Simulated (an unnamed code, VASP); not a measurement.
# Mo (111) in two plane-wave programs, part 2 of 2

Wanted: the spread between two codes on one cell, functional and k mesh. The cell is taken from a series of runs on this material, whose earlier steps may have relaxed, scaled, displaced or heated it; both programs get it as it stands.

VASP 6.6.1 and the unnamed code.

So far: The structure; VASP: single point, PBE, spin-orbit coupling.

## Step 3: unnamed code: single point, PBE, spin-orbit coupling

Level of this step: the unnamed code beside VASP: Kohn-Sham DFT, plane waves, PBE, spin-orbit coupling (unnamed code).

The unnamed code runs on its fully relativistic PAW (standard-fr) files.

The same cell, functional, mesh and smearing now go to the unnamed code, which takes its cutoff from its data sets.

Input file input.yaml:

```yaml
crystal:
  lattice:
    - [4.4547727215, 0.0, 0.0]
    - [-2.2273863607, 3.8579463449, 0.0]
    - [0.0, 0.0, 26.9119200877]
  atoms:
    - { symbol: Mo, position: [0.0, 0.0, 0.3051147853] }
    - { symbol: Mo, position: [0.3333333333, 0.6666666667, 0.3324921065] }
    - { symbol: Mo, position: [0.6666666667, 0.3333333333, 0.3598200138] }
    - { symbol: Mo, position: [0.0, 0.0, 0.3972476204] }
    - { symbol: Mo, position: [0.3333333333, 0.6666666667, 0.430509827] }
    - { symbol: Mo, position: [0.6666666667, 0.3333333333, 0.4653409566] }
    - { symbol: Mo, position: [0.0, 0.0, 0.5] }
    - { symbol: Mo, position: [0.3333333333, 0.6666666667, 0.5346590436] }
    - { symbol: Mo, position: [0.6666666667, 0.3333333333, 0.5694901738] }
    - { symbol: Mo, position: [0.0, 0.0, 0.60275238] }
    - { symbol: Mo, position: [0.3333333333, 0.6666666667, 0.6401799873] }
    - { symbol: Mo, position: [0.6666666667, 0.3333333333, 0.6675078943] }
    - { symbol: Mo, position: [0.0, 0.0, 0.6948852153] }
hamiltonian:
  xc: pbe
  pseudopotentials: { kind: paw_fr }
kpoints:
  mp_grid: { grid: [12, 12, 1] }
scf:
  occupations: { method: methfessel_paxton, width: 0.1 }
  convergence: { dr2_threshold: 1.0e-09 }
efield:
  axis: 3
  dipole_correction: true
magnetization:
  noncollinear: true
  spin_orbit: true
output:
  write_potential: true
  write_density: true
  volumetric_format: npy
```

On the command line:

```
$ dft run input.yaml --threads 4 --pin off --max-ram 8192MiB --backend cpu --events-out ev --progress --plain --runs-dir out
```

Numbers of over 12 decimals in the logs are rounded to 6 here.

Log:

```text
Engine: dft, aarch64-unknown-linux-gnu
Pseudopotentials: kind: paw_fr
Pseudopotential: Mo, paw_fr, valence charge 14, recommended cutoff 420 eV (normal), Mo.paw#standard-fr
Functional definition: PBE
  parameter kappa = 0.804
  parameter beta = 0.066725
  exchange = pbe_x(kappa = kappa, mu = beta*pi^2/3)
  correlation = pbe_c(beta = beta)
non-collinear run that drives no moment, with spin-orbit: no starting moment large enough to seed its density (crystal.atoms[].spin), no starting occupations that ask for one, no magnetisation constraint and no magnetic field, so the semilocal B_xc is pinned to zero
Crystal: 13 atoms, lattice volume = 462.516 Å³
Basis set: ecut = 420 eV, 9095 PW (Γ)
Bands: 220, of which v1, the nominal top of the filled ones, is band 182 counted from 1 (181 counted from 0)
Symmetry: 6 space group operations + 6 with time reversal
k-points: 19 of 144 (time reversal used)
Projection manifold: j_resolved (fully-relativistic pseudo-atomic orbitals)
Non-local potential: Mo, projectors of the file, l = 0: 3, l = 1: 4, l = 2: 4, l = 3: 2
PAW form: soft (Blöchl's): semilocal exchange-correlation on the pseudo side does not see the compensation charge
PAW one-centre angular grid: Mo, 590 points (default); XC on 64 Gauss nodes
Initial density: superposition of atomic densities (neutral atoms: chi_scale 0, normalization atom)
Initial wavefunctions: pseudopotential atomic-orbital guess
Functional: x = pbe(κ = 0.804, μ = 0.219515), c = pbe(β = 0.066725)
SCF iter   1: F=—  HF=-64447.356232 eV  |F-HF|=—  |Δ(HF+E_count)|=         —  Δρ=7.04e-2  dr2=6.76e1  dr2_m=0.00e0 (ungated)  ethr=3.10e-3  |M|=0.00e0 ∫|m|=0.00e0 μB  |m|>n=0.0e0 m-floor=0.0e0 τ_xc=0.0e0  β_m=1.00  p=-0.000 e·Å  D=-6.27e-14 V/Å  ΔV_dip=0.00 eV  dr2_dipole=3.83e-8  V_vac-E_F(+/−)=6.39/6.39 eV  ⟨swp⟩=8.9  Hψ=23365  notcnv=0
efield: sawtooth ramp at fractional position 0.9500 (placed from the atoms, in the widest stretch of the axis that holds none; the zero of the levels goes with the place), width 0.1000; the density the first Hamiltonian is built on has a dipole p = -0.000 e·Å; the dipole correction subtracts the counter field D = -6.27e-14 V/Å, which shifts the + side's vacuum level by +0.00 eV against the − side's; the planar-averaged density in the ramp window peaks in size at 1.2e-6 e/Å³
preconditioner: auto → LDOS  [metal: Δε(μ)=0.045 eV  Ē_g=4.469 eV  σ=0.100 eV  W_gap=0.36  n_scr=110 (ndim 8)  ℏωp=15.2 eV  f_vac=0.492  D(μ)=8.86/eV (n_scr^D=56)  β→1.0]
spin=Noncollinear: LDOS preconditioning applied to the charge; magnetization (m_x, m_y, m_z) channels mix plain (no charge-response kernel on spin).
SCF iter   2: F=—  HF=-64444.792109 eV  |F-HF|=—  |Δ(HF+E_count)|=    2.56e0  S|Δr|=    0.00e0  Δρ=6.49e-2  dr2=8.91e1  dr2_m=0.00e0 (ungated)  ethr=3.10e-3  |M|=0.00e0 ∫|m|=0.00e0 μB  |m|>n=0.0e0 m-floor=0.0e0 τ_xc=0.0e0  β_m=0.77  p=-0.000 e·Å  D=-1.77e-5 V/Å  ΔV_dip=0.00 eV  dr2_dipole=2.17e-7  V_vac-E_F(+/−)=3.21/3.21 eV  ⟨swp⟩=4.2  Hψ=10241  notcnv=0  defer=516
SCF iter   3: F=—  HF=-64437.359875 eV  |F-HF|=—  |Δ(HF+E_count)|=    7.43e0  S|Δr|=    0.00e0  Δρ=1.63e-2  dr2=3.65e0  dr2_m=0.00e0 (ungated)  ethr=3.10e-3  |M|=0.00e0 ∫|m|=0.00e0 μB  |m|>n=0.0e0 m-floor=0.0e0 τ_xc=0.0e0  β_m=0.72  p=0.000 e·Å  D=8.07e-6 V/Å  ΔV_dip=-0.00 eV  dr2_dipole=7.97e-8  V_vac-E_F(+/−)=4.72/4.72 eV  ⟨swp⟩=3.8  Hψ=9544  notcnv=0  defer=466
SCF iter   4: F=—  HF=-64437.074129 eV  |F-HF|=—  |Δ(HF+E_count)|=   2.86e-1  S|Δr|=    0.00e0  Δρ=6.14e-3  dr2=4.45e-1  dr2_m=0.00e0 (ungated)  ethr=2.00e-3  |M|=0.00e0 ∫|m|=0.00e0 μB  |m|>n=0.0e0 m-floor=0.0e0 τ_xc=0.0e0  β_m=0.67  p=0.000 e·Å  D=1.98e-6 V/Å  ΔV_dip=-0.00 eV  dr2_dipole=1.83e-9  V_vac-E_F(+/−)=4.27/4.27 eV  ⟨swp⟩=2.5  Hψ=5743  notcnv=0  defer=476
SCF iter   5: F=—  HF=-64437.034859 eV  |F-HF|=—  |Δ(HF+E_count)|=   3.93e-2  S|Δr|=    0.00e0  Δρ=2.57e-3  dr2=7.47e-2  dr2_m=0.00e0 (ungated)  ethr=2.45e-4  |M|=0.00e0 ∫|m|=0.00e0 μB  |m|>n=0.0e0 m-floor=0.0e0 τ_xc=0.0e0  β_m=0.62  p=0.000 e·Å  D=1.72e-6 V/Å  ΔV_dip=-0.00 eV  dr2_dipole=1.13e-9  V_vac-E_F(+/−)=4.03/4.03 eV  ⟨swp⟩=2.5  Hψ=5930  notcnv=0  defer=484
SCF iter   6: F=—  HF=-64437.031235 eV  |F-HF|=—  |Δ(HF+E_count)|=   3.62e-3  S|Δr|=    0.00e0  Δρ=6.19e-4  dr2=3.21e-3  dr2_m=0.00e0 (ungated)  ethr=4.10e-5  |M|=0.00e0 ∫|m|=0.00e0 μB  |m|>n=0.0e0 m-floor=0.0e0 τ_xc=0.0e0  β_m=0.69  p=0.000 e·Å  D=1.61e-6 V/Å  ΔV_dip=-0.00 eV  dr2_dipole=2.90e-9  V_vac-E_F(+/−)=3.96/3.96 eV  ⟨swp⟩=2.5  Hψ=5143  notcnv=0  defer=484
SCF iter   7: F=—  HF=-64437.031817 eV  |F-HF|=—  |Δ(HF+E_count)|=   5.82e-4  S|Δr|=    0.00e0  Δρ=4.37e-4  dr2=2.26e-3  dr2_m=0.00e0 (ungated)  ethr=1.77e-6  |M|=0.00e0 ∫|m|=0.00e0 μB  |m|>n=0.0e0 m-floor=0.0e0 τ_xc=0.0e0  β_m=0.60  p=0.000 e·Å  D=1.70e-6 V/Å  ΔV_dip=-0.00 eV  dr2_dipole=6.58e-11  V_vac-E_F(+/−)=3.92/3.92 eV  ⟨swp⟩=2.9  Hψ=6430  notcnv=0  defer=484
[...]
E_ewald      = 104084.376626
  E_smearing   = -0.001583  (= −TS)
  E_closure    = 0.000000  (closes the sum)
  Σ components = -64437.032454   (vs F -64437.032454, Δ=0.00e0)
--- Band table (eV; the first three rows and the last of 19) ---
  k-point 0: bands = [... 178 lower, 6.1362, 6.1362, 6.4504, 6.4504, 7.2254, 7.2254, 8.1596, 8.1596, ... 34 higher]
  k-point 1: bands = [... 178 lower, 6.2325, 6.2325, 6.4749, 6.4749, 7.2451, 7.2451, 8.1260, 8.1260, ... 34 higher]
  k-point 2: bands = [... 178 lower, 6.5681, 6.5681, 6.6010, 6.6010, 7.3323, 7.3323, 7.8452, 7.8452, ... 34 higher]
  k-point 18: bands = [... 178 lower, 6.5326, 6.5326, 6.8538, 6.8538, 7.1246, 7.1246, 7.1384, 7.1384, ... 34 higher]
```

It took 7.4 min on 4 threads of Arm Neoverse V2, shared host; peak memory 7.4 GiB.

## Step 4: Comparison

Known differences besides the potentials themselves: spin-orbit coupling enters by fully relativistic files in the unnamed code and inside the spheres in VASP; the cutoff is 420 eV in the unnamed code and 400 eV in VASP. Total energies have different zeros and are not compared.

Compared:

| quantity | unnamed code | VASP | difference |
| --- | --- | --- | --- |
| work function, lower of the two faces (eV) | 3.90 | 3.89 | 0.00 |
| work function, higher of the two faces (eV) | 3.90 | 3.89 | 0.00 |

Where the cell holds vacuum, a pressure given here is an average over it and none of the material.

## Step 5: Outcome

* difference in work function, lower of the two faces (single point, PBE, spin-orbit coupling): 0.0049 eV

What this shows: The difference in work function, lower of the two faces is 0.0049 eV (single point, PBE, spin-orbit coupling). Such differences can come from data sets, numerical settings and the points named under the comparisons, not from the functional's error against experiment.

[Lines on the potential files, build, host, timing and source positions are cut from VASP's logs without a mark.]

[Logs are printed without paths, hosts, clocks, repeated set-up lines and the standing remarks that a program may print on its own settings, such as how far it seeks lower states.]

[Hosts, paths, dates, database ids (printed as entryN), source tags and the programs' standing remarks are cut or masked in the printed files.]

[VASP runs that did not converge can be left out without a line of their own.]
